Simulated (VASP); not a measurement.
# V in VASP: notebook

The runs below take V through single point, with PBE.

All numbers are computed with VASP 6.6.1; they aren't measurements. Logs are shortened: lines on timing, memory, paths and dates and some standing lists are left out, and cuts for length are marked.

## (1) Starting point

The cell holds a slab with vacuum, 1 atom: a = 2.680 Å, b = 2.680 Å, c = 14.000 Å, α = 90.00°, β = 90.00°, γ = 120.00°.

The cell was built by a generator and needn't be a form met in nature.

## (2) Single point, PBE

INCAR reads:

```
PREC = Accurate ; ENCUT = 520
EDIFF = 1E-6 ; ISMEAR = -1
SIGMA = 0.1 ; LREAL = F
LASPH = T ; NELM = 80
ALGO = Normal ; ISIF = 2
LWAVE = F ; LCHARG = F
GGA = PE ; NBANDS = 12
```

KPOINTS reads:

```
Automatic mesh
0
Gamma
  12 12 1
```

POSCAR reads:

```
V
1.0
    2.6800000000      0.0000000000      0.0000000000
   -1.3400000000      2.3209480000      0.0000000000
    0.0000000000      0.0000000000     14.0000000000
V
1
Direct
    0.0000000000      0.0000000000      0.5000000000
```

Potentials or basis: VASP PAW PBE potentials, release 64 (V_sv).

Run with:

```console
cat potpaw_PBE.64/V_sv/POTCAR > POTCAR
mpirun -np 1 vasp_std > vasp.out
```

OUTCAR:

```text
PREC = Accurate
   ENCUT = 520
   EDIFF = 1E-6
   ISMEAR = -1
   LREAL = F
   LASPH = T
   NELM = 80
   ISIF = 2
   GGA = PE

 ion  position               nearest neighbor table
   1  0.000  0.000  0.500-

  LATTYP: Found a hexagonal cell.
 ALAT       =     2.6800000000
 C/A-ratio  =     5.2238805970

  Lattice vectors:

 A1 = (   2.6800000000,   0.0000000000,   0.0000000000)
 A2 = (  -1.3400000000,   2.3209480000,   0.0000000000)
 A3 = (   0.0000000000,   0.0000000000,  14.0000000000)

Analysis of symmetry for initial positions (statically):
=====================================================================
 Subroutine PRICEL returns:
 Original cell was already a primitive cell.

 Routine SETGRP: Setting up the symmetry group for a
 hexagonal supercell.

 Subroutine GETGRP returns: Found 24 space group operations
 (whereof 24 operations were pure point group operations)
 out of a pool of 24 trial point group operations.

The static configuration has the point symmetry D_6h.

Analysis of symmetry for dynamics (positions and initial velocities):
=====================================================================
 Subroutine PRICEL returns:
 Original cell was already a primitive cell.

 Routine SETGRP: Setting up the symmetry group for a
 hexagonal supercell.

 Subroutine GETGRP returns: Found 24 space group operations
 (whereof 24 operations were pure point group operations)
 out of a pool of 24 trial point group operations.

The dynamic configuration has the point symmetry D_6h.

 Subroutine INISYM returns: Found 24 space group operations
 (whereof 24 operations are pure point group operations),
 and found     1 'primitive' translations

----------------------------------------------------------------------------------------

                                     Primitive cell

  volume of cell :      87.0820

  direct lattice vectors                    reciprocal lattice vectors
     2.680000000  0.000000000  0.000000000     0.373134328  0.215429213  0.000000000
    -1.340000000  2.320948000  0.000000000     0.000000000  0.430858425  0.000000000
     0.000000000  0.000000000 14.000000000     0.000000000  0.000000000  0.071428571

  length of vectors
     2.680000000  2.679999929 14.000000000     0.430858414  0.430858425  0.071428571

  position of ions in fractional coordinates (direct lattice)
     0.000000000  0.000000000  0.500000000

  ion indices of the primitive-cell ions
   primitive index   ion index
                 1           1

----------------------------------------------------------------------------------------

 KPOINTS: Automatic mesh

Automatic generation of k-mesh.
 Grid dimensions read from file:
 generate k-points for:   12   12    1

 Generating k-lattice:

  Cartesian coordinates                     Fractional coordinates (reciprocal lattice)
     0.031094527  0.017952434  0.000000000     0.083333333  0.000000000  0.000000000
     0.000000000  0.035904869  0.000000000     0.000000000  0.083333333  0.000000000
     0.000000000  0.000000000  0.071428571     0.000000000  0.000000000  1.000000000

  Length of vectors
     0.035904868  0.035904869  0.071428571

  Shift w.r.t. Gamma in fractional coordinates (k-lattice)
     0.000000000  0.000000000  0.000000000

 Subroutine IBZKPT returns following result:
 ===========================================

 Found     19 irreducible k-points:

 Following reciprocal coordinates:
            Coordinates               Weight
  0.000000  0.000000  0.000000      1.000000
  0.083333  0.000000  0.000000      6.000000
  0.166667  0.000000  0.000000      6.000000
  0.250000  0.000000  0.000000      6.000000
  0.333333  0.000000  0.000000      6.000000
  0.416667  0.000000  0.000000      6.000000
[... 11 lines left out ...]
  0.333333  0.250000  0.000000     12.000000
  0.333333  0.333333  0.000000      2.000000
   k-points           NKPTS =     19   k-points in BZ     NKDIM =     19   number of bands    NBANDS=     12
   number of dos      NEDOS =    301   number of ions     NIONS =      1
   total plane-waves  NPLWV =  43200
   dimension x,y,z NGX =    20 NGY =   20 NGZ =  108
   dimension x,y,z NGXF=    40 NGYF=   40 NGZF=  216
   ions per type =               1
   NGX,Y,Z   is equivalent  to a cutoff of  12.41, 12.41, 12.82 a.u.
   NGXF,Y,Z  is equivalent  to a cutoff of  24.81, 24.81, 25.65 a.u.
 SYSTEM =  unknown system
   PREC   = accura    normal or accurate (medium, high low for compatibility)
   ISTART =      0    job   : 0-new  1-cont  2-samecut
   ICHARG =      2    charge: 1-file 2-atom 10-const
   ISPIN  =      1    spin polarized calculation?
   LNONCOLLINEAR =      F non collinear calculations
   LSORBIT =      F    spin-orbit coupling
   LASPH  =      T    aspherical Exc in radial PAW
   ENCUT  =  520.0 eV  38.22 Ry    6.18 a.u.   4.98  4.98 26.03*2*pi/ulx,y,z
   NELM   =     80;   NELMIN=  2; NELMDL= -5     # of ELM steps
   EDIFF  = 0.1E-05   stopping-criterion for ELM
   LREAL  =      F    real-space projection
   EDIFFG = 0.1E-04   stopping-criterion for IOM
   NSW    =      0    number of steps for IOM
   IBRION =     -1    ionic relax: 0-MD 1-quasi-New 2-CG
   NFREE  =      0    steps in history (QN), initial steepest desc. (CG)
   ISIF   =      2    stress and relaxation
   ISYM   =      2    0-nonsym 1-usesym 2-fastsym
   POTIM  = 0.5000    time-step for ionic-motion
   TEBEG  =    0.0;   TEEND  =   0.0 temperature during run
   PSTRESS=    0.0 pullay stress
   NELECT =      13.0000    total number of electrons
   NUPDOWN=      -1.0000    fix difference up-down
   EMIN   =  10.00;   EMAX   =-10.00  energy-range for DOS
   EFERMI =   0.00;   METHOD = LEGACY
   ISMEAR =    -1;   SIGMA  =   0.10  broadening in eV -4-tet -1-fermi 0-gaus
   EFERMI_NEDOS =   21; number of points for ismear=-14 and -15
   IALGO  =     38    algorithm
   IMIX   =      4    mixing-type and parameters
     AMIX     =   0.40;   BMIX     =  1.00
     AMIX_MAG =   1.60;   BMIX_MAG =  1.00
  volume/ion in A,a.u.               =      87.08       587.66
  Fermi-wavevector in a.u.,A,eV,Ry     =   0.868453  1.641139 10.261669  0.754211
  Thomas-Fermi vector in A             =   1.987134
   LORBIT       =      0    0 simple, 1 ext, 2 COOP (PROOUT), +10 PAW based schemes
   GGA     = PE    functional components
   LHFCALC =     F    Hartree Fock is set to
   AEXX    =    0.0000 exact exchange contribution
   IVDW    =     0    specifies the selected vdW correction
   LEPSILON=     F    determine dielectric tensor
   LRPA    =     F    only Hartree local field effects (RPA)
 non-spin polarized calculation
  energy-cutoff  :      520.00
  volume of cell :       87.08
 maximum number of plane-waves:      2391
 NGX is ok and might be reduce to    20
   NGX =  9   NGY =  9   NGZ = 53

 number of electron      13.0000010 magnetization

 Free energy of the ion-electron system (eV)
  ---------------------------------------------------
  ext. energy  EPLUGINS =         0.00000000
  ---------------------------------------------------
  free energy    TOTEN  =        -6.72619753 eV

  energy without entropy =       -6.64921631  energy(sigma->0) =       -6.68770692

 E-fermi :  -2.2616     XC(G=0):  -3.5195

 val. band max:       -2.2641890800   @ k =   0.0833   0.0833   0.0000
 cond. band min:      -2.2274102312   @ k =   0.1667   0.0833   0.0000
 fundamental gap:      0.0367788488
 Fermi energy:        -2.2615726214

 k-point     1 :       0.0000    0.0000    0.0000
  band No.  band energies     occupation
      1     -66.4228      2.00000
      2     -40.4585      2.00000
      3     -39.7860      2.00000
      4     -39.7860      2.00000
      5      -6.6700      2.00000
      6      -2.9003      1.99664
      7      -1.9000      0.05238
      8      -1.7500      0.01193
      9      -1.7500      0.01193
     10      -0.2548      0.00000
     11      -0.2548      0.00000
     12       1.9748      0.00000

 k-point     2 :       0.0833    0.0000    0.0000
  band No.  band energies     occupation
      1     -66.4152      2.00000
      2     -40.4522      2.00000
      3     -39.8305      2.00000
      4     -39.7961      2.00000
      5      -6.4277      2.00000
      6      -2.7974      1.99063
      7      -2.0365      0.19061
      8      -1.8856      0.04553
      9      -1.6002      0.00268
     10      -0.2908      0.00000
     11      -0.0728      0.00000
     12       2.1568      0.00000

 k-point     3 :       0.1667    0.0000    0.0000
  band No.  band energies     occupation
      1     -66.3944      2.00000
      2     -40.4348      2.00000
      3     -39.9512      2.00000
      4     -39.8237      2.00000
      5      -5.7485      2.00000
      6      -2.5355      1.87860
      7      -2.3676      1.48540
      8      -2.1731      0.58420
      9      -1.1739      0.00004
     10      -0.3880      0.00000
     11       0.4638      0.00000
     12       2.7026      0.00000
[... 211 lines left out ...]
 k-point    18 :       0.3333    0.2500    0.0000
  band No.  band energies     occupation
      1     -66.2977      2.00000
      2     -40.3543      2.00000
      3     -40.3157      2.00000
      4     -40.1298      2.00000
      5      -3.1464      1.99971
      6      -2.8240      1.99281
      7      -2.1015      0.33584
      8      -1.8477      0.03139
      9      -1.0356      0.00001
     10       3.7544      0.00000
     11       6.3292      0.00000
     12       6.3623      0.00000

 k-point    19 :       0.3333    0.3333    0.0000
  band No.  band energies     occupation
      1     -66.2939      2.00000
      2     -40.3511      2.00000
      3     -40.2364      2.00000
      4     -40.2364      2.00000
      5      -2.5764      1.91770
      6      -2.5764      1.91770
      7      -2.3908      1.56923
      8      -2.3908      1.56923
      9      -1.0018      0.00001
     10       5.5674      0.00000
     11       5.5674      0.00000
     12       6.7132      0.00000

------------------------ aborting loop because EDIFF is reached ----------------------------------------

  FORCE on cell =-STRESS in cart. coord.  units (eV):
  Direction    XX          YY          ZZ          XY          YZ          ZX
  --------------------------------------------------------------------------------------
  -------------------------------------------------------------------------------------
  Total       -2.9802839     -2.9802836     -0.0062220      0.0000000      0.0000000      0.0000000
  in kB      -54.8327430    -54.8327391     -0.1144758      0.0000000      0.0000000      0.0000000
  external PRESSURE =     -36.5933193 kB  Pullay stress =       0.0000000 kB

 VOLUME and BASIS-vectors are now :
 -----------------------------------------------------------------------------
  energy-cutoff  :      520.00
  volume of cell :       87.08
      direct lattice vectors                 reciprocal lattice vectors
     2.680000000  0.000000000  0.000000000     0.373134328  0.215429213  0.000000000
    -1.340000000  2.320948000  0.000000000     0.000000000  0.430858425  0.000000000
     0.000000000  0.000000000 14.000000000     0.000000000  0.000000000  0.071428571

 POSITION                                       TOTAL-FORCE (eV/Angst)
 -----------------------------------------------------------------------------------
      0.00000      0.00000      7.00000         0.000000      0.000000      0.000000
 -----------------------------------------------------------------------------------
    total drift:                               -0.000000      0.000000      0.000000

  FREE ENERGIE OF THE ION-ELECTRON SYSTEM (eV)
  ---------------------------------------------------
  free  energy   TOTEN  =        -6.7261975264 eV

  energy  without entropy=       -6.6492163090  energy(sigma->0) =       -6.68770692
```

Wall time 14 s (1 thread of Intel Xeon 6975P-C (Granite Rapids), shared host); peak memory 0.19 GiB.

What came out:

| Quantity | Value |
| --- | --- |
| Free energy | -6.7262 eV |
| Band gap on the k mesh | none (metal or under the smearing width) |

## (3) Single point, PBE, collinear spin, typed start

INCAR reads:

```
PREC     = Accurate       # precision mode
ENCUT    = 520            # plane-wave cutoff, eV
EDIFF    = 1E-7           # SCF threshold, eV
ISMEAR   = -1             # smearing method
SIGMA    = 0.1            # smearing width, eV
LREAL    = F              # projectors in reciprocal space
LASPH    = T              # aspherical terms in the spheres
NELM     = 150            # most SCF steps
ALGO     = Normal         # electronic algorithm
ISIF     = 2              # what is computed and relaxed
LWAVE    = F              # write WAVECAR
LCHARG   = T              # write CHGCAR
ISPIN    = 2              # spin polarisation
MAGMOM   = 1.5            # initial moments
LORBIT   = 11             # projections on sites
LMAXMIX  = 4              # l up to which the mixer works
GGA      = PE             # functional
LELF     = T              # ELF
LVHAR    = T            
NBANDS   = 16             # bands
```

KPOINTS reads:

```
regular mesh
0
Gamma
  12 12 1
```

POSCAR is that of step 2.

Potentials or basis: VASP PAW PBE potentials, release 64 (V_sv).

Run with:

```console
cat potpaw_PBE.64/V_sv/POTCAR > POTCAR
mpirun -np 1 vasp_std > vasp.out
```

It took 71 s on 1 thread of Intel Xeon 6975P-C (Granite Rapids), shared host; peak memory 0.24 GiB.

The run converged. Its results:

```
Free energy                                           : -6.7262 eV
Band gap on the k mesh                                : none (metal or under the smearing width)
Net moment                                            : 0.00 μB per cell
Valence electrons inside the program's atomic spheres : V 11.41
```

Levels at points of the mesh, in eV from the Fermi level:
Spin up:
| k point | band 2 | band 3 | band 4 | band 5 | band 6 | band 7 | band 8 | band 9 | band 10 | band 11 |
| --- | --- | --- | --- | --- | --- | --- | --- | --- | --- | --- |
| (0.00, 0.00, 0.00) | -38.20 | -37.52 | -37.52 | -4.41 | -0.64 | 0.36 | 0.51 | 0.51 | 2.01 | 2.01 |
| (0.50, 0.00, 0.00) | -38.17 | -38.10 | -37.67 | -2.18 | -1.13 | 1.14 | 1.49 | 2.58 | 3.21 | 7.35 |
Spin down:
| k point | band 3 | band 4 | band 5 | band 6 | band 7 | band 8 | band 9 | band 10 |
| --- | --- | --- | --- | --- | --- | --- | --- | --- |
| (0.00, 0.00, 0.00) | -37.52 | -37.52 | -4.41 | -0.64 | 0.36 | 0.51 | 0.51 | 2.01 |
| (0.50, 0.00, 0.00) | -38.10 | -37.67 | -2.18 | -1.13 | 1.14 | 1.49 | 2.58 | 3.21 |

## (4) Single point, PBE, collinear spin, typed start

INCAR reads:

```
  PREC = Accurate
  ENCUT = 520
  EDIFF = 1E-6
  ISMEAR = -1
  SIGMA = 0.1
  LREAL = False
  LASPH = True
  NELM = 150
  ALGO = Normal
  ISIF = 2
  LWAVE = False
  LCHARG = False
  ISPIN = 2
  MAGMOM = 0.338
  LORBIT = 11
  NUPDOWN = 0.338
  LMAXMIX = 4
  GGA = PE
  NBANDS = 16
```

KPOINTS reads:

```
Automatic mesh
0
Gamma
  12 12 1
```

POSCAR is that of step 3.

Run with:

```console
cat potpaw_PBE.64/V_sv/POTCAR > POTCAR
mpirun -np 1 vasp_std > vasp.out
```

It took 50 s on 1 thread of Intel Xeon 6975P-C (Granite Rapids), shared host; peak memory 0.23 GiB.

It converged, with:

- Free energy: -6.7206 eV
- Net moment: 0.34 μB per cell
- Site moments: V +0.24 μB
- Valence electrons inside the program's atomic spheres: V 11.41

Caveat: the total moment is fixed, so each spin has its own Fermi level.

## (5) Overview

| spin | fixed moment (μB) | gap on the mesh (eV) | moment (μB) |
| --- | --- | --- | --- |
| off | - | none | - |
| collinear, typed start | - | none | 0.00 |
| collinear, typed start | 0.338 | - | 0.34 |

Alike in all rows: task single point; level PBE; potentials or basis VASP PAW PBE potentials, release 64 (V_sv); cell as given; k mesh 12 × 12 × 1; cutoff (eV) 520; smearing fermi-dirac 0.1 eV.

Caveats: the total moment is fixed, so each spin has its own Fermi level (some runs).

Total energies depend on the potentials used, so only differences within one code and one set of settings carry meaning.
